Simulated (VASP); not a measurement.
Level of theory: RPBE GGA, VASP's PBE PAW potentials (set 64) (plane waves; VASP).

Input for VASP

File KPOINTS:
```
Regular mesh
0
Gamma
 14 14 14
0 0 0
```

### POSCAR
```
ZrN
1
    0.0000000000     2.3098092511     2.3098092511
    2.3098092511     0.0000000000     2.3098092511
    2.3098092511     2.3098092511     0.0000000000
Zr N
1 1
Direct
  0.0000000000   0.0000000000   0.0000000000
  0.5000000000   0.5000000000   0.5000000000
```

### INCAR
```
ISIF=2
LREAL=.False.
NELM=100
ENCUT=520   # plane-wave cut-off (eV)
ALGO=Normal
SYSTEM=ZrN
PREC=Accurate
EDIFF=1E-7   # SCF stop (eV)
LASPH=.True.
LWAVE=.False.
LMAXMIX=4
LCHARG=.False.
ISMEAR=1   # Methfessel-Paxton
GGA=RP   # RPBE
SIGMA=0.1   # width (eV)
```

POTCAR, in this order: Zr_sv N (PBE.64 set). Program: vasp_std.

Q: Predict the energy per atom (σ→0), band gap (on the k-mesh).

A: 
The energy per atom (σ→0) is -9.697 eV/atom and the band gap (on the k-mesh) is none (metal, semimetal or under 0.01 eV).

File OSZICAR:
```
...
DAV:   9    -0.193951099201E+02    0.69300E-02   -0.59933E-02  3204   0.159E+00    0.431E-01
DAV:  10    -0.193949392897E+02    0.17063E-03   -0.43400E-03  2920   0.751E-01    0.208E-01
DAV:  11    -0.193949215381E+02    0.17752E-04   -0.37335E-04  2900   0.217E-01    0.384E-02
DAV:  12    -0.193949180159E+02    0.35222E-05   -0.67598E-06  3368   0.281E-02    0.473E-03
DAV:  13    -0.193949182222E+02   -0.20624E-06   -0.48517E-07  2972   0.629E-03    0.218E-03
DAV:  14    -0.193949180454E+02    0.17677E-06   -0.67738E-08  1684   0.264E-03    0.205E-04
DAV:  15    -0.193949180326E+02    0.12810E-07   -0.13773E-08  1528   0.108E-03
   1 F= -.19394918E+02 E0= -.19394567E+02  d E =-.105161E-02
```

The compound is ZrN in the rock salt structure. It was relaxed first. The electron count is odd and the run is not spin-polarised, which forces a metal.
